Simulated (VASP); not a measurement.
# MnFe4Pt3N (an interface model) in VASP: single point with PBEsol

Aim: the single point of MnFe4Pt3N (an interface model) with PBEsol.

Everything below comes from runs of VASP 6.6.1. Logs are shortened: lines on timing, memory, paths and dates and some standing lists are left out, and cuts for length are marked.

**1. The structure**

The cell holds a interface, 9 atoms: a = 3.854 Å, b = 3.857 Å, c = 8.503 Å, α = 89.95°, β = 90.11°, γ = 89.94°.

The cell was built by a generator and needn't be a form met in nature.

**2. Single point, PBEsol**

File INCAR:

```
PREC = Accurate
ENCUT = 520
EDIFF = 1E-6
ISMEAR = -1
SIGMA = 0.0693
LREAL = False
LASPH = True
NELM = 100
ALGO = Fast
ISIF = 2
LWAVE = False
LCHARG = False
GGA = PS
NBANDS = 50
```

File KPOINTS:

```
Automatic mesh
0
Gamma
  5 5 2
```

File POSCAR:

```
MnFe4Pt3N
1.0
    3.8543380000      0.0019870000     -0.0038510000
    0.0019870000      3.8574300000      0.0016910000
   -0.0085100000      0.0037360000      8.5032630000
Fe N Pt Mn
4 1 3 1
Direct
    0.3247380000      0.7572360000      0.1714780000
    0.7851580000      0.7470920000      0.3775720000
    0.3146670000      0.2248610000      0.3761170000
    0.7953830000      0.2366350000      0.1723510000
    0.0597500000      0.4918560000      0.0631390000
    0.8405330000      0.4395250000      0.5994760000
    0.3372080000      0.4244800000      0.8334730000
    0.8273270000      0.9379250000      0.8421780000
    0.3383930000      0.9225790000      0.5998390000
```

Potentials or basis: VASP PAW PBE potentials, release 64 (Fe, N, Pt, Mn_pv).

Launch:

```
$ cat potpaw_PBE.64/Fe/POTCAR potpaw_PBE.64/N/POTCAR potpaw_PBE.64/Pt/POTCAR potpaw_PBE.64/Mn_pv/POTCAR > POTCAR
$ mpirun -np 1 vasp_std > vasp.out
```

OUTCAR:

```text
PREC = Accurate
   ENCUT = 520
   EDIFF = 1E-6
   ISMEAR = -1
   LREAL = False
   LASPH = True
   NELM = 100
   ISIF = 2
   GGA = PS

 ion  position               nearest neighbor table
   1  0.325  0.757  0.171-   5 1.71   2 2.49   3 2.51   4 2.59   3 2.69   4 2.70   2 2.72   4 2.75
                             4 2.86   7 3.15
   2  0.785  0.747  0.378-   6 2.24   1 2.49   4 2.57   3 2.58   4 2.63   9 2.65   3 2.71   1 2.72
                             3 2.75   3 2.87   9 2.93   6 3.28
   3  0.315  0.225  0.376-   9 2.23   1 2.51   4 2.54   2 2.58   4 2.65   1 2.69   2 2.71   2 2.75
                             6 2.77   2 2.87   6 2.90
   4  0.795  0.237  0.172-   5 1.70   3 2.54   2 2.57   1 2.59   2 2.63   3 2.65   1 2.70   1 2.75
                             1 2.86   8 3.04
   5  0.060  0.492  0.063-   4 1.70   1 1.71   7 2.24
   6  0.841  0.440  0.599-   2 2.24   9 2.68   9 2.69   7 2.76   3 2.77   9 2.77   9 2.78   7 2.78
                             8 2.82   8 2.83   3 2.90   2 3.28
   7  0.337  0.424  0.833-   5 2.24   8 2.66   8 2.72   8 2.74   6 2.76   9 2.76   9 2.78   6 2.78
                             8 2.79   1 3.15
   8  0.827  0.938  0.842-   7 2.66   7 2.72   7 2.74   7 2.79   9 2.79   6 2.82   6 2.83   9 2.85
                             4 3.04
   9  0.338  0.923  0.600-   3 2.23   2 2.65   6 2.68   6 2.69   7 2.76   6 2.77   7 2.78   6 2.78
                             8 2.79   8 2.85   2 2.93

  LATTYP: Found a triclinic cell.
 ALAT       =     3.8543404360
 B/A-ratio  =     2.9807317003
 C/A-ratio  =     1.0008018094
 COS(alpha) =     0.0000419720
 COS(beta)  =     0.0010301939
 COS(gamma) =     0.6724562428

  Lattice vectors:

 A1 = (   3.8543380000,   0.0019870000,  -0.0038510000)
 A2 = (   7.7171860000,   0.0002380000,  -8.5109650000)
 A3 = (   0.0019870000,   3.8574300000,   0.0016910000)

Analysis of symmetry for initial positions (statically):
=====================================================================
 Subroutine PRICEL returns:
 Original cell was already a primitive cell.

 Routine SETGRP: Setting up the symmetry group for a
 triclinic supercell.

 Subroutine GETGRP returns: Found  1 space group operations
 (whereof  1 operations were pure point group operations)
 out of a pool of  2 trial point group operations.

The static configuration has the point symmetry C_1 .

Analysis of symmetry for dynamics (positions and initial velocities):
=====================================================================
 Subroutine PRICEL returns:
 Original cell was already a primitive cell.

 Routine SETGRP: Setting up the symmetry group for a
 triclinic supercell.

[... 130 lines left out ...]
   NUPDOWN=      -1.0000    fix difference up-down
   EMIN   =  10.00;   EMAX   =-10.00  energy-range for DOS
   EFERMI =   0.00;   METHOD = LEGACY
   ISMEAR =    -1;   SIGMA  =   0.07  broadening in eV -4-tet -1-fermi 0-gaus
   EFERMI_NEDOS =   21; number of points for ismear=-14 and -15
   IALGO  =     68    algorithm
   IMIX   =      4    mixing-type and parameters
     AMIX     =   0.40;   BMIX     =  1.00
     AMIX_MAG =   1.60;   BMIX_MAG =  1.00
  volume/ion in A,a.u.               =      14.05        94.80
  Fermi-wavevector in a.u.,A,eV,Ry     =   1.405488  2.655988 26.876911  1.975397
  Thomas-Fermi vector in A             =   2.527944
   LORBIT       =      0    0 simple, 1 ext, 2 COOP (PROOUT), +10 PAW based schemes
   GGA     = PS    functional components
   LHFCALC =     F    Hartree Fock is set to
   AEXX    =    0.0000 exact exchange contribution
   IVDW    =     0    specifies the selected vdW correction
   LEPSILON=     F    determine dielectric tensor
   LRPA    =     F    only Hartree local field effects (RPA)
 non-spin polarized calculation
 RMM-DIIS sequential band-by-band and
  energy-cutoff  :      520.00
  volume of cell :      126.42
 maximum number of plane-waves:      3415
 NGX is ok and might be reduce to    30
   NGX = 15   NGY = 15   NGZ = 31

 number of electron      80.0000024 magnetization

 Free energy of the ion-electron system (eV)
  ---------------------------------------------------
  ext. energy  EPLUGINS =         0.00000000
  ---------------------------------------------------
  free energy    TOTEN  =       -69.28079530 eV

  energy without entropy =      -68.98845787  energy(sigma->0) =      -69.13462658

 E-fermi :   6.6251     XC(G=0): -12.5286

 val. band max:        6.6140875981   @ k =  -0.2000   0.2000   0.5000
 cond. band min:       6.6266861668   @ k =   0.4000   0.4000   0.5000
 fundamental gap:      0.0125985687
 Fermi energy:         6.6250837443

 k-point     1 :       0.0000    0.0000    0.0000
  band No.  band energies     occupation
      1     -41.5059      2.00000
      2     -41.3709      2.00000
      3     -41.3344      2.00000
      4      -8.5613      2.00000
      5      -1.6667      2.00000
      6      -0.3034      2.00000
[... 1261 lines left out ...]
     49       8.0916      0.00000
     50       8.7132      0.00000

 [... further k-points ...]

------------------------ aborting loop because EDIFF is reached ----------------------------------------

  FORCE on cell =-STRESS in cart. coord.  units (eV):
  Direction    XX          YY          ZZ          XY          YZ          ZX
  --------------------------------------------------------------------------------------
  -------------------------------------------------------------------------------------
  Total      -18.9227618    -16.2382583    -18.0134685      0.6336974     -5.4801397      1.7584662
  in kB     -239.8072323   -205.7866513   -228.2838032      8.0308158    -69.4495410     22.2849553
  external PRESSURE =    -224.6258956 kB  Pullay stress =       0.0000000 kB

 VOLUME and BASIS-vectors are now :
 -----------------------------------------------------------------------------
  energy-cutoff  :      520.00
  volume of cell :      126.42
      direct lattice vectors                 reciprocal lattice vectors
     3.854338000  0.001987000 -0.003851000     0.259448254 -0.000133758  0.000259713
     0.001987000  3.857430000  0.001691000    -0.000133758  0.259240079 -0.000114034
    -0.008510000  0.003736000  8.503263000     0.000117527 -0.000051614  0.117602054

 POSITION                                       TOTAL-FORCE (eV/Angst)
 -----------------------------------------------------------------------------------
      1.25170      2.92227      1.45815         0.187188      0.452906      1.074680
      3.02454      2.88483      3.20883        -0.310987      1.556760     -2.667784
      1.21008      0.86942      3.19739         0.052970      0.008218     -0.428408
      3.06468      0.91503      1.46288        -0.344305     -0.189968      1.064866
      0.23074      1.89765      0.53749         0.895613      0.216147     -1.152348
      3.23547      1.69935      5.09501         0.030413     -1.716590      1.513531
      1.29346      1.64119      7.08666        -0.527720      0.022448      0.577903
      3.18349      3.62277      7.15966        -0.045875     -0.391988     -0.183107
      1.30101      3.56170      5.10085         0.062704      0.042068      0.200668
 -----------------------------------------------------------------------------------
    total drift:                                0.000264      0.001574      0.000176

  FREE ENERGIE OF THE ION-ELECTRON SYSTEM (eV)
  ---------------------------------------------------
  free  energy   TOTEN  =       -69.2807952975 eV

  energy  without entropy=      -68.9884578699  energy(sigma->0) =      -69.13462658
```

OSZICAR:

```text
N       E                     dE             d eps       ncg     rms          rms(c)
DAV:   1     0.777738094118E+03    0.77774E+03   -0.37646E+04  2800   0.187E+03
DAV:   2     0.285853845386E+02   -0.74915E+03   -0.71747E+03  2604   0.458E+02
DAV:   3    -0.705222470793E+02   -0.99108E+02   -0.84529E+02  3718   0.172E+02
[... 20 lines left out ...]
RMM:  24    -0.692807850231E+02   -0.11465E-04   -0.14532E-04  3639   0.210E-02    0.100E-02
RMM:  25    -0.692807901244E+02   -0.51013E-05   -0.54934E-05  3014   0.143E-02    0.110E-02
RMM:  26    -0.692807931316E+02   -0.30071E-05   -0.33850E-05  2661   0.950E-03    0.344E-03
RMM:  27    -0.692807945010E+02   -0.13694E-05   -0.15001E-05  2445   0.698E-03    0.144E-03
RMM:  28    -0.692807952975E+02   -0.79652E-06   -0.86949E-06  2263   0.500E-03
   1 F= -.69280795E+02 E0= -.69134627E+02  d E =-.292337E+00
```

stdout:

```text
POSCAR found type information on POSCAR FeN PtMn
 POSCAR found :  4 types and       9 ions
 scaLAPACK will be used
 -----------------------------------------------------------------------------
|                                                                             |
|                                                                             |
|     You enforced a specific xc type in the INCAR file but a different       |
|     I HOPE YOU KNOW WHAT YOU ARE DOING!                                     |
|                                                                             |
 -----------------------------------------------------------------------------

 LDA part: xc-table for (Slater+PW92), standard interpolation
 POSCAR, INCAR and KPOINTS ok, starting setup
 FFT: planning ... GRIDC
 FFT: planning ... GRID_SOFT
 FFT: planning ... GRID
 WAVECAR not read
 entering main loop
```

It took 2.9 min on 1 thread of Intel Xeon 6975P-C (Granite Rapids), shared host; peak memory 0.33 GiB.

What came out:

```yaml
Free_energy: -69.2808 eV
Pressure: -22.5 GPa
Largest_force: 3.104 eV/Å
Band_gap_on_the_k_mesh: none (metal or under the smearing width)
```

Forces on the atoms (eV/Å):
```
Fe   0.187  0.453  1.075
Fe  -0.311  1.557 -2.668
Fe   0.053  0.008 -0.428
Fe  -0.344 -0.190  1.065
N    0.896  0.216 -1.152
Pt   0.030 -1.717  1.514
Pt  -0.528  0.022  0.578
Pt  -0.046 -0.392 -0.183
Mn   0.063  0.042  0.201
```

Levels at points of the mesh, in eV from the Fermi level:
```tsv
k point	band 36	band 37	band 38	band 39	band 40	band 41	band 42	band 43	band 44	band 45
(0.00, 0.00, 0.00)	-0.16	0.07	0.21	0.27	0.29	0.41	0.44	0.54	0.56	0.70
(0.00, 0.00, 0.50)	-0.17	-0.08	0.01	0.09	0.17	0.23	0.34	0.50	0.57	0.67
```

Caveat: the k mesh is coarse (spacing up to 0.37 Å⁻¹), so the values aren't converged; so large a pressure means that the cell lies far from this level's equilibrium, or that cutoff or potentials fall short; the potentials were made for another functional, which shifts forces and pressure; the run has no spin polarisation.
